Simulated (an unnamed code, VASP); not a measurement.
# Cross-check of GeCl2 between VASP and the unnamed code

Wanted: the spread between two codes on one cell, functional and k mesh. The cell is generated by rule, not measured, and may not be a known phase. Of the first pair: The cell is taken from a series of runs on this material, whose earlier steps may have relaxed, scaled, displaced or heated it; both programs get it as it stands.

Main program and level: unnamed code; plane waves, with VASP 6.6.1 beside it; PBEsol.

## (1) The starting structure

Symmetry: P-6m2, No. 187, hexagonal system. The conventional cell has a = 3.703 Å, b = 3.703 Å, c = 7.196 Å, α = 90.00°, β = 90.00°, γ = 120.00°. Nearest to Ge lie 6 Cl at 2.69 Å. Cl has 3 Ge at 2.69 Å nearest. Farther neighbours and most contacts between anions are not listed.

## (2) VASP: relaxation of cell and atoms, PBEsol, pair 1

The relaxed volume is the usual yardstick between codes: in a stiff, nearly cubic crystal its relative difference is about their pressure difference at one cell divided by the bulk modulus.

Lines of VASP's logs that name or quote its potential files are left out.

The input, INCAR:

```
SYSTEM = GeCl2
PREC = Accurate
ENCUT = 500
EDIFF = 1E-07
NELM = 120
ISMEAR = 0
SIGMA = 0.02
LREAL = .FALSE.
ALGO = Normal
GGA = PS
NBANDS = 20
LORBIT = 11
LWAVE = .FALSE.
LCHARG = .FALSE.
ISIF = 3
IBRION = 2
NSW = 80
EDIFFG = -0.005
LASPH = .TRUE.
GGA_COMPAT = .FALSE.
NELMIN = 4
EFERMI = MIDGAP
KPAR = 2
```

The input, POSCAR:

```
GeCl2
1.0
    3.7029890000      0.0000030000      0.0000000000
   -1.8514970000      3.2068810000      0.0000000000
    0.0000000000      0.0000000000      7.1962490000
Ge Cl
1 2
Direct
    0.0000000000      0.0000000000      0.0000000000
    0.3333332953      0.6666667706      0.2264350497
    0.3333332953      0.6666667706      0.7735649503
```

The input, KPOINTS:

```
Automatic mesh
0
Gamma
6 6 4
0 0 0
```

Potentials, in the order of the species: Ge_d and Cl (PBE family, release 64).

The run is started by

```console
mpirun -np 2 vasp_std
```

Numbers of over 12 decimals in the logs are rounded to 6 here.

Output:

```text
[banner, memory and clock lines left out]
running    2 mpi-ranks, on    1 nodes
 distrk:  each k-point on    1 cores,    2 groups
 distr:  one band on    1 cores,    1 groups

 POSCAR found type information on POSCAR GeCl
 POSCAR found :  2 types and       3 ions
|                                                                             |
|               ----> ADVICE to this user running VASP <----                  |
|                                                                             |
|     You enforced a specific xc type in the INCAR file but a different       |
|     [... a line on the potential file left out ...]
|     I HOPE YOU KNOW WHAT YOU ARE DOING!                                     |
|                                                                             |

 LDA part: xc-table for (Slater+PW92), standard interpolation
 POSCAR, INCAR and KPOINTS ok, starting setup
 FFT: planning ... GRIDC
 FFT: planning ... GRID_SOFT
 FFT: planning ... GRID
 WAVECAR not read
 entering main loop
       N       E                     dE             d eps       ncg     rms          rms(c)
DAV:   1     0.249375717357E+03    0.24938E+03   -0.13259E+04   996   0.222E+03
DAV:   2     0.226544355620E+02   -0.22672E+03   -0.21784E+03  1040   0.601E+02
DAV:   3    -0.980835112422E+01   -0.32463E+02   -0.32213E+02   968   0.139E+02
DAV:   4    -0.112080811467E+02   -0.13997E+01   -0.13964E+01  1004   0.337E+01
DAV:   5    -0.112538161219E+02   -0.45735E-01   -0.45729E-01  1124   0.611E+00    0.605E+00
DAV:   6    -0.108529142167E+02    0.40090E+00   -0.11720E+00  1164   0.729E+00    0.372E+00
DAV:   7    -0.108386319899E+02    0.14282E-01   -0.19154E-01  1092   0.217E+00    0.162E+00
DAV:   8    -0.108376468017E+02    0.98519E-03   -0.28140E-02  1144   0.163E+00    0.132E-01
DAV:   9    -0.108372368814E+02    0.40992E-03   -0.43264E-03  1156   0.523E-01    0.122E-01
DAV:  10    -0.108373987023E+02   -0.16182E-03   -0.41354E-04   968   0.136E-01    0.550E-02
DAV:  11    -0.108374535589E+02   -0.54857E-04   -0.77712E-05   948   0.678E-02    0.153E-02
DAV:  12    -0.108374606401E+02   -0.70813E-05   -0.14547E-05   996   0.230E-02    0.902E-03
DAV:  13    -0.108374621395E+02   -0.14993E-05   -0.25444E-06   944   0.131E-02    0.389E-03
DAV:  14    -0.108374621895E+02   -0.50023E-07   -0.52890E-07  1004   0.416E-03
   1 F= -.10837462E+02 E0= -.10837462E+02  d E =-.108375E+02
[...]
2 F= -.10837510E+02 E0= -.10837510E+02  d E =-.477806E-04
[...]
3 F= -.10837522E+02 E0= -.10837522E+02  d E =-.594669E-04
 curvature:  -0.92 expect dE=-0.232E-04 dE for cont linesearch -0.229E-07
 trial: gam= 0.40283 g(F)=  0.124E-05 g(S)=  0.239E-04 ort =-0.128E-05 (trialstep = 0.117E+01)
 search vector abs. value=  0.347E-04
 bond charge predicted
       N       E                     dE             d eps       ncg     rms          rms(c)
DAV:   1    -0.108379245897E+02   -0.40299E-03   -0.70540E-03  1100   0.996E-01    0.120E-01
DAV:   2    -0.108376130541E+02    0.31154E-03   -0.65134E-04  1136   0.262E-01    0.540E-02
DAV:   3    -0.108375449371E+02    0.68117E-04   -0.15226E-04  1120   0.134E-01    0.255E-02
DAV:   4    -0.108375390667E+02    0.58704E-05   -0.84281E-06  1264   0.221E-02    0.167E-02
DAV:   5    -0.108375372264E+02    0.18402E-05   -0.22544E-06  1176   0.122E-02    0.376E-03
DAV:   6    -0.108375375559E+02   -0.32946E-06   -0.48610E-07   924   0.803E-03    0.602E-04
DAV:   7    -0.108375375498E+02    0.61223E-08   -0.26923E-08   512   0.208E-03
   4 F= -.10837538E+02 E0= -.10837538E+02  d E =-.158934E-04
 trial-energy change:   -0.000016  1 .order   -0.000015   -0.000029   -0.000000
 step:   1.1835(harm=  1.1876)  dis= 0.00016  next Energy=   -10.837538 (dE=-0.159E-04)
 reached required accuracy - stopping structural energy minimisation
```

OUTCAR, selected parts (step 2):

```text
ion  position               nearest neighbor table
   1  0.000  0.000  0.000-   2 2.69   3 2.69   2 2.69   3 2.69   2 2.69   3 2.69
   2  0.333  0.667  0.226-   1 2.69   1 2.69   1 2.69
   3  0.333  0.667  0.774-   1 2.69   1 2.69   1 2.69

  LATTYP: Found a hexagonal cell.
 ALAT       =     3.7029890000
 C/A-ratio  =     1.9433622406

 Subroutine GETGRP returns: Found 12 space group operations
 (whereof 12 operations were pure point group operations)

The static configuration has the point symmetry D_3h.

 Found     21 irreducible k-points:

   k-points           NKPTS =     21   k-points in BZ     NKDIM =     21   number of bands    NBANDS=     20

   dimension x,y,z NGX =    28 NGY =   28 NGZ =   54
   dimension x,y,z NGXF=    56 NGYF=   56 NGZF=  108

   ENCUT  =  500.0 eV  36.75 Ry    6.06 a.u.   6.75  6.75 13.12*2*pi/ulx,y,z

   NELECT =      28.0000    total number of electrons

 k-points in reciprocal lattice and weights: Automatic mesh
   0.00000000  0.00000000  0.00000000       0.007
   0.16666667 -0.00000000  0.00000000       0.042
   0.33333333 -0.00000000  0.00000000       0.042
   0.50000000  0.00000000  0.00000000       0.021
   0.16666667  0.16666667  0.00000000       0.042
   0.33333333  0.16666667  0.00000000       0.083
   0.33333333  0.33333333  0.00000000       0.014
   0.00000000  0.00000000  0.25000000       0.014
   0.16666667 -0.00000000  0.25000000       0.083
[...]
0.33333333  0.16666667  0.50000000       0.083
   0.33333333  0.33333333  0.50000000       0.014

 average (electrostatic) potential at core
       1 -77.9362       2 -94.2029       3 -94.2029

 E-fermi :   1.7127

 k-point     1 :       0.0000    0.0000    0.0000
  band No.  band energies     occupation
    ...
     10      -1.3062      2.00000
     11      -1.3062      2.00000
     12      -0.7552      2.00000
     13      -0.7552      2.00000
     14      -0.4344      2.00000
     15       3.9166      0.00000
     16       4.7053      0.00000
     17       4.7053      0.00000
     18       7.8694      0.00000
     19       8.6707      0.00000
    ...

 k-point     2 :       0.1667   -0.0000    0.0000
  band No.  band energies     occupation
    ...
     10      -1.7368      2.00000
     11      -1.5470      2.00000
     12      -1.0288      2.00000
     13      -0.8722      2.00000
     14       0.1801      2.00000
     15       3.9438      0.00000
     16       4.5643      0.00000
     17       4.8569      0.00000
     18       7.9654      0.00000
     19       9.1701      0.00000
    ...

 k-point     3 :       0.3333   -0.0000    0.0000
  band No.  band energies     occupation
    ...
     10      -2.8239      2.00000
     11      -1.9626      2.00000
     12      -1.0908      2.00000
     13      -0.8485      2.00000
     14      -0.0538      2.00000
     15       3.2580      0.00000
     16       4.9644      0.00000
     17       4.9706      0.00000
     18       8.0860      0.00000
     19       9.7315      0.00000
    ...

  Total       -0.0001551     -0.0001551     -0.0040652     -0.0000000     -0.0000000      0.0000000
  in kB       -0.0029117     -0.0029117     -0.0763000     -0.0000000     -0.0000000      0.0000000
  external PRESSURE =      -0.0273744 kB  Pullay stress =       0.0000000 kB

  energy-cutoff  :      500.00
  volume of cell :       85.36
      direct lattice vectors                 reciprocal lattice vectors
     3.698599886  0.000002996  0.000000000     0.270372455  0.156099896  0.000000000
    -1.849302440  3.203079918  0.000000000    -0.000000253  0.312199370  0.000000000
    -0.000000000 -0.000000000  7.205499758    -0.000000000 -0.000000000  0.138782879

 POSITION                                       TOTAL-FORCE (eV/Angst)
 -----------------------------------------------------------------------------------
      3.69860      0.00000      7.20550        -0.000000      0.000000     -0.000000
     -0.00000      2.13539      1.63314        -0.000000     -0.000000      0.001073
     -0.00000      2.13539      5.57236         0.000000     -0.000000     -0.001073
 -----------------------------------------------------------------------------------
    total drift:                                0.000631     -0.000632      0.000000

  FREE ENERGIE OF THE ION-ELECTRON SYSTEM (eV)
  ---------------------------------------------------
  free  energy   TOTEN  =       -10.8375375498 eV

  energy  without entropy=      -10.8375375498  energy(sigma->0) =      -10.83753755

 reached required accuracy - stopping structural energy minimisation

 total charge
# of ion       s       p       d       tot
------------------------------------------
    1        1.432   0.538  10.025  11.995
    2        1.602   3.443   0.000   5.045
    3        1.602   3.443   0.000   5.045
--------------------------------------------------
tot          4.636   7.423  10.025  22.084

[... 3 further parts left out ...]
```

## (3) the unnamed code: relaxation of cell and atoms, PBEsol, pair 1

The unnamed code runs on its default PAW (the set named soft_2) files.

The same cell, functional, mesh and smearing now go to the unnamed code, which takes its cutoff from its data sets.

The input, input.yaml:

```yaml
crystal:
  lattice:
    - [3.7029892209, 3.047e-06, 0.0]
    - [-1.8514972492, 3.2068812118, 0.0]
    - [0.0, 0.0, 7.1962487452]
  atoms:
    - { symbol: Ge, position: [0.0, 0.0, 0.0] }
    - { symbol: Cl, position: [0.3333333333, 0.6666666667, 0.2264350537] }
    - { symbol: Cl, position: [0.3333333333, 0.6666666667, 0.7735649463] }
kpoints:
  mp_grid: { grid: [6, 6, 4] }
hamiltonian:
  xc: pbesol
scf:
  occupations: { method: gaussian, width: 0.02 }
output:
  forces: true
  stress: true
  eigenvalues: true
relax:
  adjacent_minimum: "off"
  f_tol: 0.005
  max_steps: 80
  cell: { stress_tol: 0.05 }
```

The run is started by

```console
dft run input.yaml --threads 4 --pin off --max-ram 7168MiB --backend cpu --events-out ev --progress --plain --runs-dir out
```

Output:

```text
Engine: dft, aarch64-unknown-linux-gnu
Pseudopotentials: kind: paw
Pseudopotential: Ge, paw, valence charge 14, recommended cutoff 420 eV (normal), Ge.paw
Pseudopotential: Cl, paw, valence charge 7, recommended cutoff 420 eV (normal), Cl.paw
Functional definition: PBEsol
  exchange = pbesol_x
  correlation = pbesol_c
Crystal: 3 atoms, lattice volume = 85.456 Å³
Basis set: ecut = 420 eV, 1657 PW (Γ), exchange–correlation on 50×50×100 points (8 copies of the dense FFT grid, shifted against one another)
Bands: 18, of which v1, the nominal top of the filled ones, is band 14 counted from 1 (13 counted from 0)
Symmetry: 12 space group operations
Space group: P-6m2 (ITA 187), of the structure as read, at distance tolerance 4.4e-5 Å
k-points: 21 of 144 (time reversal used)
Non-local potential: Ge, projectors of the file, l = 0: 2, l = 1: 2, l = 2: 3, l = 3: 1
Non-local potential: Cl, projectors of the file, l = 0: 2, l = 1: 2, l = 2: 2
PAW form: soft (Blöchl's): semilocal exchange-correlation on the pseudo side does not see the compensation charge
PAW frozen core: Ge, regenerated for the run's functional, and the local potential with it (the file was generated under x = pbe(κ = 0.804, μ = 0.219515), c = pbe(β = 0.066725))
PAW frozen core: Cl, regenerated for the run's functional, and the local potential with it (the file was generated under x = pbe(κ = 0.804, μ = 0.219515), c = pbe(β = 0.066725))
PAW one-centre angular grid: Ge, 590 points (default); XC on 64 Gauss nodes
PAW one-centre angular grid: Cl, 110 points (default); XC on 64 Gauss nodes
Initial density: superposition of atomic densities (neutral atoms: chi_scale 0, normalization atom), corrected by the library's trained network
Initial wavefunctions: pseudopotential atomic-orbital guess
Functional: x = pbesol(κ = 0.804, μ = 0.123457), c = pbesol(β = 0.046)
SCF iter   1: F=—  HF=-6377.035244 eV  |F-HF|=—  |Δ(HF+E_count)|=         —  Δρ=4.34e-3  dr2=2.32e-2  ethr=1.77e-3  ⟨swp⟩=6.7  Hψ=1899  notcnv=0
preconditioner: auto → Resta (q_TF=auto, 2.265 Å⁻¹)  ε∞=3.7  [insulator: Δε(μ)=2.547 eV  Ē_g=10.362 eV  σ=0.020 eV  W_gap=1.00  n_scr=22 (ndim 8)  ℏωp=17.0 eV  f_vac=0.201  D(μ)=0.00/eV (n_scr^D=0)  ε∞_Penn≈3.7]
SCF iter   2: F=—  HF=-6377.028104 eV  |F-HF|=—  |Δ(HF+E_count)|=   7.14e-3  Δρ=1.58e-3  dr2=2.60e-3  ethr=8.28e-5  ⟨swp⟩=2.5  Hψ=746  notcnv=0
SCF iter   3: F=—  HF=-6377.027696 eV  |F-HF|=—  |Δ(HF+E_count)|=   4.08e-4  Δρ=5.66e-4  dr2=4.28e-4  ethr=9.28e-6  ⟨swp⟩=3.0  Hψ=756  notcnv=0
SCF iter   4: F=—  HF=-6377.027842 eV  |F-HF|=—  |Δ(HF+E_count)|=   1.46e-4  Δρ=2.16e-4  dr2=5.96e-5  ethr=1.53e-6  ⟨swp⟩=2.0  Hψ=756  notcnv=0
SCF iter   5: F=—  HF=-6377.027835 eV  |F-HF|=—  |Δ(HF+E_count)|=   7.22e-6  Δρ=8.49e-5  dr2=9.78e-6  ethr=2.13e-7  ⟨swp⟩=2.0  Hψ=748  notcnv=0
SCF iter   6: F=—  HF=-6377.027859 eV  |F-HF|=—  |Δ(HF+E_count)|=   2.39e-5  Δρ=1.82e-5  dr2=4.04e-7  ethr=3.49e-8  ⟨swp⟩=2.0  Hψ=598  notcnv=0
SCF iter   7: F=-6377.027860 eV  HF=-6377.027860 eV  |F-HF|=7.64e-8  |Δ(HF+E_count)|=   1.58e-6  Δρ=3.84e-6  dr2=1.52e-8  ethr=3.57e-10  ⟨swp⟩=7.1  Hψ=1716  notcnv=0
SCF 1 converged in 7 iterations: F = -6377.027860 eV  dr2 = 1.52e-8
  greatest PAW one-centre occupation: 0.999 electrons in one spin orbital (limit 2), on the Ge atom at site 0 (counted from 0), in its partial waves of l = 2
relax step   1: F+E_penalty+E_count = -6377.02786022 eV  Δ(F+E_penalty+E_count) = +0.000e0 eV  max|allowed force component| = 9.096e-3 eV/Å  Δτ_max = 0.0000 Å  P = +0.058 GPa  Ω = 85.456 Å³  (7 SCF iters, dr2 threshold 1.00e-7 eV, accepted)
[...]
relax step   4: F+E_penalty+E_count = -6377.02817097 eV  Δ(F+E_penalty+E_count) = -1.765e-4 eV  max|allowed force component| = 1.023e-4 eV/Å  Δτ_max = 0.0217 Å  P = -0.012 GPa  Ω = 86.969 Å³  energy of the carried Pulay correction = -6.843e-5 eV  (7 SCF iters, dr2 threshold 5.88e-9 eV, accepted)
[...]
relax step   5: F+E_penalty+E_count = -6377.02817959 eV  Δ(F+E_penalty+E_count) = -8.620e-6 eV  max|allowed force component| = 1.789e-4 eV/Å  Δτ_max = 0.0058 Å  P = -0.006 GPa  Ω = 87.262 Å³  energy of the carried Pulay correction = -8.157e-5 eV  (8 SCF iters, accepted)
[...]
relax step   6: F+E_penalty+E_count = -6377.02826556 eV  Δ(F+E_penalty+E_count) = -8.598e-5 eV  max|allowed force component| = 1.571e-4 eV/Å  Δτ_max = 0.0000 Å  P = -0.006 GPa  Ω = 87.262 Å³  stress off target by 1.14e-2 GPa  SCF on the basis re-selected at this cell (its energy is not comparable with the rows above)  (8 SCF iters)
basis re-selected at this cell: Δ(F+E_penalty+E_count) = -8.598e-5 eV, ΔP = +0.000 GPa vs the last step (what re-selecting the basis moved, of the pressure what is left beyond the Pulay correction that the steps carried, after the strain that the cell walked since its last selection, with what the two solves' SCF thresholds leave and, on support functions, any second-order correction that the steps lacked; it is no m [...]
SCF converged after 8 iterations
Free energy (F): -6377.028266 eV
Harris-Foulkes:  -6377.028266 eV  (|F-HF|=7.73e-11)
Internal energy: -6377.028266 eV  (E = F + TS)
E sigma→0 (E₀):  -6377.028266 eV
Fermi energy:    3.171175 eV
--- Per-component energies (eV) ---
  E_band       = -282.847148
  E_kinetic    = 428.495473
  E_local      = -4078.179569  (includes V_loc(G=0)·N_el)
  E_nonlocal   = 470.967950
  E_hartree    = 1746.623742
  E_xc         = -285.362779
  E_vxc        = -305.030160  (∫ρ·V_xc dr)
  E_paw        = -3254.182596  (= ΣΔE_a)
  E_vpaw       = -292.348853  (= ΣTr[D̂ρ^β])
  E_aug_tail   = 0.000503  (compensation charges beyond the density's cutoff)
  E_ewald      = -1406.465791
  E_core_change = 1.074800  (= ΣΔE_core)
  E_smearing   = -0.000000  (= −TS)
  E_closure    = -0.000000  (closes the sum)
  Σ components = -6377.028266   (vs F -6377.028266, Δ=0.00e0)
--- Forces (eV/Å), atoms counted from 1 ---
  atom   1  Ge    -0.00000000    -0.00000000     0.00000000
  atom   2  Cl     0.00000000     0.00000000     0.00015713
  atom   3  Cl     0.00000000     0.00000000    -0.00015713
  max |Σ_I F_I| component: 1.67e-16 eV/Å
--- Stress (GPa, compression-positive) ---
       -0.011443       0.000000      -0.000000
        0.000000      -0.011443       0.000000
       -0.000000       0.000000       0.005821
  P = ⅓ Tr σ = -0.0057 GPa (-0.057 kbar)
--- Band table (eV; the first three rows and the last of 21) ---
  k-point 0: bands = [... 10 lower, 0.1507, 0.6983, 0.6983, 1.0461, 5.3421, 6.1435, 6.1435, 9.1966]
  k-point 1: bands = [... 10 lower, 0.1579, 0.6889, 0.6889, 1.2331, 5.2287, 6.1483, 6.1483, 9.5485]
  k-point 2: bands = [... 10 lower, 0.1654, 0.6792, 0.6792, 1.3786, 5.1227, 6.1531, 6.1531, 9.9744]
  k-point 20: bands = [... 10 lower, -1.5568, -0.7038, 0.4866, 1.6679, 4.6286, 6.9959, 7.0148, 11.3114]
--- Relaxed structure (5 steps of the walk, 5 accepted, 1 SCFs on fresh bases) ---
  F+E_penalty+E_count = -6377.02826556 eV   max|allowed force component| = 1.571e-4 eV/Å   (the final SCF, on the basis selected at the relaxed cell)
  cell:  # Å, volume = 87.2623 Å³
    - [3.703206, 3.0471609927912374e-6, -1.4402368428443156e-18]
    - [-1.851605, 3.207069, 7.201194477406126e-19]
    - [-2.798901631826028e-18, 0, 7.347510]
  atoms:
    - { symbol: Ge, position: [0, -2.878355989888597e-17, -3.220403054068355e-19] }
    - { symbol: Cl, position: [0.333333, 0.666667, 0.222007] }
    - { symbol: Cl, position: [0.333333, 0.666667, 0.777993] }
```

It took 6.9 s on 4 threads of Arm Neoverse V1, shared host.

## (4) Side by side

Known differences besides the potentials themselves: the cutoff is 420 eV in the unnamed code and 500 eV in VASP; the unnamed code makes its cores anew for this functional, VASP keeps those of its PBE data sets; the unnamed code adds a Pulay correction to the stress that steers its cell, VASP none. Total energies have different zeros and are not compared.

The two programs side by side:

| quantity | unnamed code | VASP | difference |
| --- | --- | --- | --- |
| volume (Å³) | 87.26 | 85.36 | +2.22 % |
| edge a after relaxation, in the typed setting (Å) | 3.703 | 3.699 | +0.12 % |
| edge c after relaxation, in the typed setting (Å) | 7.348 | 7.205 | +1.97 % |

## (5) the unnamed code: relaxation of cell and atoms, PBEsol, pair 2

The relaxed volume is the usual yardstick between codes: in a stiff, nearly cubic crystal its relative difference is about their pressure difference at one cell divided by the bulk modulus. Its start cell is another than that of the pair before, and may be another structure of the material.

The two relaxations start from unlike cells of this crystal, so only their ends are compared.

input.yaml, the sections that differ from step 3:

```yaml
crystal:
  lattice:
    - [3.50829, 0.0, 0.0]
    - [-1.75415, 3.03827, 0.0]
    - [0.0, 0.0, 5.68292]
  atoms:
    - { symbol: Ge, position: [0.0, 0.0, 0.0] }
    - { symbol: Cl, position: [0.3333333333, 0.6666666667, 0.25] }
    - { symbol: Cl, position: [0.3333333333, 0.6666666667, 0.75] }
scf:
  occupations: { method: gaussian, width: 0.1 }
relax:
  adjacent_minimum: "off"
  f_tol: 0.05
  max_steps: 80
  cell: { stress_tol: 0.5 }
# kpoints, hamiltonian, output: as in step 3
```

Output:

```text
[...]
Crystal: 3 atoms, lattice volume = 60.575 Å³
Basis set: ecut = 420 eV, 1165 PW (Γ), exchange–correlation on 48×48×80 points (8 copies of the dense FFT grid, shifted against one another)
Bands: 18, of which v1, the nominal top of the filled ones, is band 14 counted from 1 (13 counted from 0)
Symmetry: 12 space group operations
[...]
k-points: 21 of 144 (time reversal used)
[...]
--- Relaxed structure (8 steps of the walk, 8 accepted, 2 SCFs on fresh bases) ---
[...]
cell:  # Å, volume = 85.4558 Å³
    - [3.702989, 3.0469562275123376e-6, 0.0]
    - [-1.851497, 3.206881, 0.0]
    - [0.0, 0.0, 7.196249]
  atoms:
    - { symbol: Ge, position: [0, -2.8783559898885975e-17, 0.0] }
    - { symbol: Cl, position: [0.333333, 0.666667, 0.226435] }
    - { symbol: Cl, position: [0.333333, 0.666667, 0.773565] }
[key lines of the parts left out:]
SCF converged after 7 iterations
Free energy (F): -6377.027860 eV
Fermi energy:    3.364072 eV
P = ⅓ Tr σ = 0.0575 GPa (0.575 kbar)
```

Wall time 10 s (4 threads of Arm Neoverse V1, shared host).

[end of part 1 of 2]

[Lines on the potential files, build, host, timing and source positions are cut from VASP's logs without a mark.]

[Logs are printed without paths, hosts, clocks, repeated set-up lines and the standing remarks that a program may print on its own settings, such as how far it seeks lower states.]

[Hosts, paths, dates, database ids (printed as entryN), source tags and the programs' standing remarks are cut or masked in the printed files.]

[VASP runs that did not converge can be left out without a line of their own.]
